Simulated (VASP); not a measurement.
# GW-BSE spectrum of BaTiO3 (Barioperovskite)

Wanted: the lowest vertical excitons of BaTiO3 (Barioperovskite) and its absorption. The cell has space group Amm2. The start is a cell from a database of measured crystal structures.

Calculated with VASP 6.6.1; LDA, no spin polarisation; plane waves and PAW (Ba_sv_GW, Ti_sv_GW, O_GW), in the first sound run; inputs show where later runs differ.

## 1. Set-up

The structure is orthorhombic, space group Amm2 (No. 38). The conventional cell has a = 3.986 Å, b = 5.674 Å, c = 5.690 Å, α = 90.00°, β = 90.00°, γ = 90.00°. Nearest to Ba lie 12 O at 2.77 to 2.92 Å. Nearest to Ti lie 6 O at 1.93 to 2.09 Å. O has 2 Ti at 2.00 Å and 4 Ba at 2.77 to 2.92 Å nearest. Nearest to O lie 2 Ti at 1.93 to 2.09 Å and 4 Ba at 2.81 to 2.84 Å. Farther neighbours and most contacts between anions are not listed.

As a file:

```
Ba Ti O
1.0
     3.98550    0.00000    0.00000
     0.00000    2.83690    2.84515
     0.00000   -2.83690    2.84515
Ba Ti O
1 1 3
Direct
  0.00000 0.00000 0.00000
  0.50000 0.51240 0.51240
  0.00000 0.48740 0.48740
  0.50000 0.50524 0.99184
  0.50000 0.99184 0.50524
```

## 2. Ground state

The orbitals come from a self-consistent LDA run with a tight EDIFF and a narrow smearing. KPOINTS_OPT adds the bands along a path, which shows whether the mesh holds the band edges.

Contents of INCAR:

```
SYSTEM = BaTiO3
PREC = Accurate
ENCUT = 440
EDIFF = 1E-08
NELM = 100
ISMEAR = 0
SIGMA = 0.01
LREAL = .FALSE.
ALGO = Normal
GGA = CA
NBANDS = 26
LASPH = .TRUE.
LORBIT = 11
LWAVE = .TRUE.
LCHARG = .FALSE.
KPAR = 8
```

Contents of POSCAR:

```
BaTiO3
1.0
    3.9855000000      0.0000000000      0.0000000000
    0.0000000000      2.8369000000      2.8451500000
    0.0000000000     -2.8369000000      2.8451500000
Ba Ti O
1 1 3
Direct
    0.0000000000      0.0000000000      0.0000000000
    0.5000000000      0.5124000000      0.5124000000
    0.0000000000      0.4874000000      0.4874000000
    0.5000000000      0.5052400000      0.9918400000
    0.5000000000      0.9918400000      0.5052400000
```

Contents of KPOINTS:

```
Automatic mesh
0
Gamma
6 6 6
0 0 0
```

Contents of KPOINTS_OPT:

```
Line mode
12
Line-mode
Reciprocal
  0.00000000   0.00000000   0.00000000 GAMMA
  0.00000000   0.49855227  -0.49855227 X

  0.00000000   0.49855227  -0.49855227 X
  0.00000000   0.00000000  -0.50000000 S

  0.00000000   0.00000000  -0.50000000 S
 -0.50000000   0.00000000  -0.50000000 R

 -0.50000000   0.00000000  -0.50000000 R
 -0.50000000   0.49855227  -0.49855227 A

 -0.50000000   0.49855227  -0.49855227 A
 -0.50000000   0.00000000   0.00000000 Z

 -0.50000000   0.00000000   0.00000000 Z
  0.00000000   0.00000000   0.00000000 GAMMA

  0.00000000   0.00000000   0.00000000 GAMMA
  0.00000000  -0.50000000  -0.50000000 Y

  0.00000000  -0.50000000  -0.50000000 Y
  0.00000000  -0.49855227  -0.50144773 X1

  0.00000000  -0.49855227  -0.50144773 X1
 -0.50000000  -0.49855227  -0.50144773 A1

 -0.50000000  -0.49855227  -0.50144773 A1
 -0.50000000  -0.50000000  -0.50000000 T

 -0.50000000  -0.50000000  -0.50000000 T
  0.00000000  -0.50000000  -0.50000000 Y

 -0.50000000   0.00000000   0.00000000 Z
 -0.50000000  -0.50000000  -0.50000000 T
```

PAW data sets: Ba_sv_GW, Ti_sv_GW and O_GW (LDA family, release 64).

On the command line:

```bash
mpirun -np 8 vasp_std
```

Log:

```text
[banner, memory and clock lines left out]
running    8 mpi-ranks, on    1 nodes
 distrk:  each k-point on    1 cores,    8 groups
 distr:  one band on    1 cores,    1 groups

 POSCAR found type information on POSCAR BaTiO
 POSCAR found :  3 types and       5 ions
|                                                                             |
|           W    W    AA    RRRRR   N    N  II  N    N   GGGG   !!!           |
|           W    W   A  A   R    R  NN   N  II  NN   N  G    G  !!!           |
|           W    W  A    A  R    R  N N  N  II  N N  N  G       !!!           |
|           W WW W  AAAAAA  RRRRR   N  N N  II  N  N N  G  GGG   !            |
|           WW  WW  A    A  R   R   N   NN  II  N   NN  G    G                |
|           W    W  A    A  R    R  N    N  II  N    N   GGGG   !!!           |
|                                                                             |
|     For optimal performance we recommend to set                             |
|       NCORE = 2 up to number-of-cores-per-socket                            |
|     NCORE specifies how many cores store one orbital (NPAR=cpu/NCORE).      |
|     This setting can greatly improve the performance of VASP for DFT.       |
|     The default, NCORE=1 might be grossly inefficient on modern             |
|     multi-core architectures or massively parallel machines. Do your        |
|     Unfortunately you need to use the default for GW and RPA                |
|     calculations (for HF NCORE is supported but not extensively tested      |
|     yet).                                                                   |
|                                                                             |

 LDA part: xc-table for (Slater(with rela. corr.)+CA(PZ))
 , standard interpolation
 POSCAR, INCAR and KPOINTS ok, starting setup
 FFT: planning ... GRIDC
 FFT: planning ... GRID_SOFT
 FFT: planning ... GRID
 WAVECAR not read
 entering main loop
       N       E                     dE             d eps       ncg     rms          rms(c)
DAV:   1     0.652123077177E+03    0.65212E+03   -0.16670E+04  2744   0.148E+03
DAV:   2     0.646911316993E+02   -0.58743E+03   -0.56552E+03  4714   0.697E+02
DAV:   3    -0.578135012072E+02   -0.12250E+03   -0.11636E+03  4592   0.289E+02
DAV:   4    -0.635661852943E+02   -0.57527E+01   -0.57080E+01  4248   0.641E+01
DAV:   5    -0.638520595683E+02   -0.28587E+00   -0.28479E+00  4840   0.183E+01    0.255E+01
DAV:   6    -0.501493828920E+02    0.13703E+02   -0.84686E+01  5088   0.952E+01    0.145E+01
DAV:   7    -0.497490369527E+02    0.40035E+00   -0.11183E+01  5000   0.434E+01    0.209E+01
DAV:   8    -0.499687836230E+02   -0.21975E+00   -0.40163E-01  4968   0.646E+00    0.235E+01
DAV:   9    -0.496688014425E+02    0.29998E+00   -0.36284E-01  4926   0.707E+00    0.111E+01
DAV:  10    -0.494550575948E+02    0.21374E+00   -0.73381E-01  4616   0.106E+01    0.516E+00
DAV:  11    -0.495142133896E+02   -0.59156E-01   -0.21556E-01  4876   0.592E+00    0.812E+00
DAV:  12    -0.494539849446E+02    0.60228E-01   -0.16340E-01  4436   0.635E+00    0.314E+00
DAV:  13    -0.494525662184E+02    0.14187E-02   -0.11797E-02  4952   0.139E+00    0.220E+00
DAV:  14    -0.494524071105E+02    0.15911E-03   -0.51420E-04  4928   0.291E-01    0.198E+00
DAV:  15    -0.494524884826E+02   -0.81372E-04   -0.35554E-04  4672   0.325E-01    0.110E+00
DAV:  16    -0.494523867780E+02    0.10170E-03   -0.11263E-04  4720   0.171E-01    0.524E-01
DAV:  17    -0.494523630897E+02    0.23688E-04   -0.56008E-05  4472   0.769E-02    0.255E-01
DAV:  18    -0.494523486365E+02    0.14453E-04   -0.38315E-05  4776   0.102E-01    0.839E-02
DAV:  19    -0.494523486172E+02    0.19273E-07   -0.24029E-06  4272   0.189E-02    0.521E-02
DAV:  20    -0.494523484627E+02    0.15445E-06   -0.44287E-07  5056   0.101E-02    0.695E-03
DAV:  21    -0.494523484505E+02    0.12273E-07   -0.30572E-08  3328   0.176E-03    0.283E-03
DAV:  22    -0.494523484453E+02    0.51532E-08   -0.13602E-08  2672   0.164E-03
   1 F= -.49452348E+02 E0= -.49452348E+02  d E =-.129971E-69
 Start KPOINTS_OPT (optional k-point list driver)
k-point batch [1-52\144]
       N       E                     dE             ncg
DAV:   1     0.176915107729E+05   -0.36817E+05     2728
DAV:   2    -0.115911434950E+05   -0.29283E+05     4532
DAV:   3    -0.175554313634E+05   -0.59643E+04     4582
DAV:   4    -0.179930743623E+05   -0.43764E+03     4584
DAV:   5    -0.180108644408E+05   -0.17790E+02     4632
DAV:   6    -0.180117169870E+05   -0.85255E+00     4728
DAV:   7    -0.180117577701E+05   -0.40783E-01     4600
DAV:   8    -0.180117601278E+05   -0.23577E-02     4656
DAV:   9    -0.180117602226E+05   -0.94786E-04     4600
DAV:  10    -0.180117602272E+05   -0.46268E-05     4528
DAV:  11    -0.180117602274E+05   -0.20342E-06     3240
DAV:  12    -0.180117602274E+05   -0.12882E-07     2816
DAV:  13    -0.180117602274E+05   -0.41036E-08     2776
[...]
k-point batch [105-144\144]
       N       E                     dE             ncg
DAV:   1     0.292631842482E+05   -0.39070E+05     2088
DAV:   2     0.665661248922E+04   -0.22607E+05     3432
DAV:   3     0.186722628523E+04   -0.47894E+04     3512
DAV:   4     0.154812988137E+04   -0.31910E+03     3488
DAV:   5     0.153498978863E+04   -0.13140E+02     3712
DAV:   6     0.153457211999E+04   -0.41767E+00     3592
DAV:   7     0.153454809565E+04   -0.24024E-01     3632
DAV:   8     0.153454704144E+04   -0.10542E-02     3536
DAV:   9     0.153454698800E+04   -0.53440E-04     3672
DAV:  10     0.153454698608E+04   -0.19218E-05     3464
DAV:  11     0.153454698599E+04   -0.88670E-07     2624
DAV:  12     0.153454698599E+04   -0.74406E-08     2160
 writing wavefunctions
```

It took 17 s on 8 MPI ranks of AMD EPYC 9R45, shared host; peak memory 2 GiB.

The logs omit lines about the potential files and the build; timing stands in the text.

Parts of OUTCAR (step 2):

```text
ion  position               nearest neighbor table
   1  0.000  0.000  0.000-
   2  0.500  0.512  0.512-   4 1.93   5 1.93   3 2.00   3 2.00   5 2.09   4 2.09
   3  0.000  0.487  0.487-   2 2.00   2 2.00
   4  0.500  0.505  0.992-   2 1.93   2 2.09
   5  0.500  0.992  0.505-   2 1.93   2 2.09

  LATTYP: Found a base centered orthorhombic cell.
 ALAT       =     5.6738000000
 B/A-ratio  =     1.0029081039
 C/A-ratio  =     0.7024392823

 Subroutine GETGRP returns: Found  4 space group operations
 (whereof  4 operations were pure point group operations)

The static configuration has the point symmetry C_2v.

 Found     52 irreducible k-points:

   k-points           NKPTS =     52   k-points in BZ     NKDIM =     52   number of bands    NBANDS=     26

   dimension x,y,z NGX =    28 NGY =   28 NGZ =   28
   dimension x,y,z NGXF=    56 NGYF=   56 NGZF=   56

   ENCUT  =  440.0 eV  32.34 Ry    5.69 a.u.   6.82  6.87  6.87*2*pi/ulx,y,z

   NELECT =      40.0000    total number of electrons

 k-points in reciprocal lattice and weights: Automatic mesh
   0.00000000  0.00000000  0.00000000       0.005
   0.16666667  0.00000000  0.00000000       0.009
   0.33333333  0.00000000  0.00000000       0.009
   0.50000000  0.00000000  0.00000000       0.005
   0.00000000  0.16666667  0.00000000       0.019
   0.16666667  0.16666667  0.00000000       0.037
   0.33333333  0.16666667  0.00000000       0.037
   0.50000000  0.16666667  0.00000000       0.019
   0.00000000  0.33333333  0.00000000       0.019
[...]
0.33333333  0.50000000  0.50000000       0.009
   0.50000000  0.50000000  0.50000000       0.005

 average (electrostatic) potential at core
       1 -69.0232       2 -97.1618       3 -69.3678       4 -69.3948       5 -69.3948

 E-fermi :   5.1315

 k-point     1 :       0.0000    0.0000    0.0000
  band No.  band energies     occupation
    ...
     16       3.8237      2.00000
     17       3.8785      2.00000
     18       4.6853      2.00000
     19       4.7967      2.00000
     20       4.8426      2.00000
     21       6.8257      0.00000
     22       6.8894      0.00000
     23       7.0538      0.00000
     24       9.1133      0.00000
     25       9.1625      0.00000
    ...

 k-point     2 :       0.1667    0.0000    0.0000
  band No.  band energies     occupation
    ...
     16       3.5625      2.00000
     17       3.6353      2.00000
     18       4.1817      2.00000
     19       4.6573      2.00000
     20       4.6931      2.00000
     21       6.8984      0.00000
     22       7.3490      0.00000
     23       7.3677      0.00000
     24       9.1139      0.00000
     25       9.8314      0.00000
    ...

 k-point     3 :       0.3333    0.0000    0.0000
  band No.  band energies     occupation
    ...
     16       3.1817      2.00000
     17       3.2903      2.00000
     18       3.4909      2.00000
     19       4.3505      2.00000
     20       4.3815      2.00000
     21       6.9665      0.00000
     22       8.1381      0.00000
     23       8.2094      0.00000
     24       9.1079      0.00000
     25      10.6567      0.00000
    ...

  Total       -4.4872869     -4.4264457     -4.6841346      0.0000000      0.0000000      0.0000000
  in kB     -111.7461114   -110.2309932   -116.6481749      0.0000000      0.0000000      0.0000000
  external PRESSURE =    -112.8750932 kB  Pullay stress =       0.0000000 kB

  energy-cutoff  :      440.00
  volume of cell :       64.34
      direct lattice vectors                 reciprocal lattice vectors
     3.985500000  0.000000000  0.000000000     0.250909547  0.000000000  0.000000000
     0.000000000  2.836900000  2.845150000     0.000000000  0.176248722  0.175737659
     0.000000000 -2.836900000  2.845150000     0.000000000 -0.176248722  0.175737659

 POSITION                                       TOTAL-FORCE (eV/Angst)
 -----------------------------------------------------------------------------------
      0.00000      0.00000      0.00000         0.000000      0.000000      0.164837
      1.99275      0.00000      2.91571         0.000000      0.000000      0.234043
      0.00000      0.00000      2.77345         0.000000      0.000000      0.214489
      1.99275     -1.38044      4.25942         0.000000      0.061850     -0.306684
      1.99275      1.38044      4.25942         0.000000     -0.061850     -0.306684
 -----------------------------------------------------------------------------------
    total drift:                                0.000000     -0.000004     -0.000277

  FREE ENERGIE OF THE ION-ELECTRON SYSTEM (eV)
  ---------------------------------------------------
  free  energy   TOTEN  =       -49.4523484453 eV

  energy  without entropy=      -49.4523484453  energy(sigma->0) =      -49.45234845

 total charge
# of ion       s       p       d       f       tot
--------------------------------------------------
    1        2.466   5.715   0.316   0.078   8.574
    2        2.215   6.120   1.434   0.036   9.805
    3        1.535   3.406   0.000   0.000   4.941
    4        1.536   3.405   0.000   0.000   4.941
    5        1.536   3.405   0.000   0.000   4.941
--------------------------------------------------
tot          9.289  22.051   1.750   0.114  33.203

[... 3 further parts left out ...]
```

This step gave:

```
free energy (TOTEN)               : -49.45 eV
Fermi energy                      : 5.131 eV
pressure                          : -11.29 GPa
least gap on mesh and path        : 1.817 eV
least direct gap on mesh and path : 1.983 eV
```

The highest empty bands on the path are converged less tightly, to about 0.1 eV. Electronic bands along the path, in eV, zero at the valence-band top; v1 is the highest filled band, c1 the lowest empty one:

| point | v4 | v3 | v2 | v1 | c1 | c2 | c3 | c4 |
| --- | --- | --- | --- | --- | --- | --- | --- | --- |
| Γ | -1.13 | -0.32 | -0.21 | -0.17 | 1.82 | 1.88 | 2.04 | 4.12 |
| 0.55 of the way | -1.47 | -1.07 | -1.03 | -0.46 | 2.83 | 3.07 | 3.23 | 4.75 |
| X | -1.65 | -0.87 | -0.83 | -0.10 | 3.56 | 3.62 | 3.97 | 4.97 |
| 0.55 of the way | -1.45 | -1.23 | -1.09 | -0.60 | 2.75 | 3.58 | 3.64 | 4.75 |
| S | -1.85 | -1.68 | -0.80 | -0.71 | 2.05 | 3.54 | 3.57 | 4.14 |
| 0.45 of the way | -1.42 | -1.33 | -0.99 | -0.57 | 2.70 | 3.56 | 3.63 | 4.69 |
| R | -1.70 | -0.86 | -0.84 | -0.05 | 3.57 | 3.59 | 3.97 | 4.84 |
| 0.45 of the way | -2.47 | -0.60 | -0.58 | -0.03 | 3.82 | 3.83 | 4.07 | 6.04 |
| A | -2.33 | -0.05 | -0.01 | 0.00 | 4.18 | 4.23 | 4.24 | 6.66 |
| 0.45 of the way | -2.25 | -0.85 | -0.52 | -0.42 | 3.46 | 3.79 | 3.86 | 6.16 |
| Z | -1.82 | -1.74 | -0.80 | -0.75 | 1.99 | 3.52 | 3.60 | 4.08 |
| 0.45 of the way | -1.62 | -1.30 | -0.55 | -0.54 | 1.93 | 2.85 | 2.91 | 4.10 |
| Γ | -1.13 | -0.32 | -0.21 | -0.17 | 1.82 | 1.88 | 2.04 | 4.12 |
| 0.55 of the way | -1.51 | -1.09 | -1.00 | -0.45 | 2.95 | 2.97 | 3.23 | 4.75 |
| Y | -1.65 | -0.87 | -0.83 | -0.10 | 3.56 | 3.62 | 3.97 | 4.97 |
| 0.45 of the way | -1.65 | -0.87 | -0.83 | -0.10 | 3.56 | 3.62 | 3.97 | 4.97 |
| X1 | -1.65 | -0.87 | -0.83 | -0.10 | 3.56 | 3.62 | 3.97 | 4.97 |
| 0.55 of the way | -2.37 | -0.46 | -0.44 | -0.07 | 3.88 | 3.92 | 4.12 | 6.40 |
| A1 | -2.33 | -0.05 | -0.01 | 0.00 | 4.18 | 4.23 | 4.24 | 6.65 |
| 0.45 of the way | -2.33 | -0.05 | -0.01 | 0.00 | 4.18 | 4.23 | 4.24 | 6.65 |
| T | -2.33 | -0.05 | -0.01 | 0.00 | 4.18 | 4.23 | 4.24 | 6.65 |
| 0.45 of the way | -2.37 | -0.46 | -0.44 | -0.07 | 3.88 | 3.92 | 4.12 | 6.40 |
| Y | -1.65 | -0.87 | -0.83 | -0.10 | 3.56 | 3.62 | 3.97 | 4.97 |
| jump to Z | -1.82 | -1.74 | -0.80 | -0.75 | 1.99 | 3.52 | 3.60 | 4.08 |
| 0.45 of the way | -2.07 | -0.99 | -0.64 | -0.63 | 3.18 | 3.72 | 3.74 | 5.71 |
| T | -2.33 | -0.05 | -0.01 | 0.00 | 4.18 | 4.23 | 4.24 | 6.65 |

Of the projections kept (Ba, Ti, O), the largest for each band there; the rest of the weight can lie on other orbitals:

| point | v4 | v3 | v2 | v1 | c1 | c2 | c3 | c4 |
| --- | --- | --- | --- | --- | --- | --- | --- | --- |
| Γ | O 0.96 | O 0.85 | O 0.91 | O 0.92 | Ti 0.95 | Ti 0.92 | Ti 0.87 | Ti 0.93 |
| X | O 0.88 | O 0.86 | O 0.87 | O 0.97 | Ti 0.81 | Ti 0.81 | Ti 0.85 | Ti 0.87 |
| S | O 0.71 | O 0.78 | O 0.90 | O 0.92 | Ti 0.94 | Ti 0.79 | Ti 0.79 | Ti 0.94 |
| R | O 0.88 | O 0.87 | O 0.87 | O 0.97 | Ti 0.81 | Ti 0.81 | Ti 0.85 | Ti 0.88 |
| A | O 0.58 | O 0.98 | O 0.98 | O 0.98 | Ti 0.80 | Ti 0.81 | Ti 0.81 | Ba 0.70 |
| Z | O 0.74 | O 0.75 | O 0.91 | O 0.92 | Ti 0.96 | Ti 0.79 | Ti 0.79 | Ti 0.94 |

The cell has a gap of 1.82 eV on mesh and path and a pressure of -11.3 GPa, which holds the misfit of the given cell and coordinates with this functional, and any error of cutoff, mesh and data sets. Spin-orbit coupling is left out, which can shift or reorder these edges. Forces of up to 0.31 eV/Å remain in these settings.

[end of part 1 of 4]

[Lines on the potential files, build, host, timing and source positions are cut from VASP's logs without a mark.]

[Logs are printed without paths, hosts, clocks, repeated set-up lines and the standing remarks that a program may print on its own settings, such as how far it seeks lower states.]

[Hosts, paths, dates, database ids (printed as entryN), source tags and the programs' standing remarks are cut or masked in the printed files.]

[Pressures printed for these runs are not shown converged in the cutoff: they can be off by several GPa and have the wrong sign.]

[In band tables of VASP the shares of atoms and orbitals are scaled to a sum of 1 inside the atoms' spheres.]
